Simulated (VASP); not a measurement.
```yaml
crystal:
  lattice:
    - [0.00000, 3.12646, 3.12646]
    - [3.12646, 0.00000, 3.12646]
    - [3.12646, 3.12646, 0.00000]
  atoms:
    - { symbol: Na, position: [0.00000, 0.00000, 0.00000] }
    - { symbol: I, position: [0.50000, 0.50000, 0.50000] }
```

Calculation: LDA (Ceperley-Alder, Perdew-Zunger), VASP's LDA PAW potentials (set 64) (plane waves; VASP 6.6.1). Settings: 400 eV cut-off, 7×7×7 Γ-centred mesh, Gaussian smearing of 0.010 eV, potentials Na_pv I.

### Question
The job: NaI (rock salt), 2 atoms, LDA, DFPT for ε and Born charges (electric-field response only, no phonon modes), 400 eV, 7×7×7 Γ-centred mesh. Roughly how much core time does it take on a busy server core?

### Answer
About 3 core-minutes (one run on a shared machine, a rough figure). It had 20 irreducible k-points, 11 bands, up to 1122 plane waves and 124 electronic steps.

The compound is NaI in the rock salt structure. It was relaxed first, which changed the volume by -10 %.
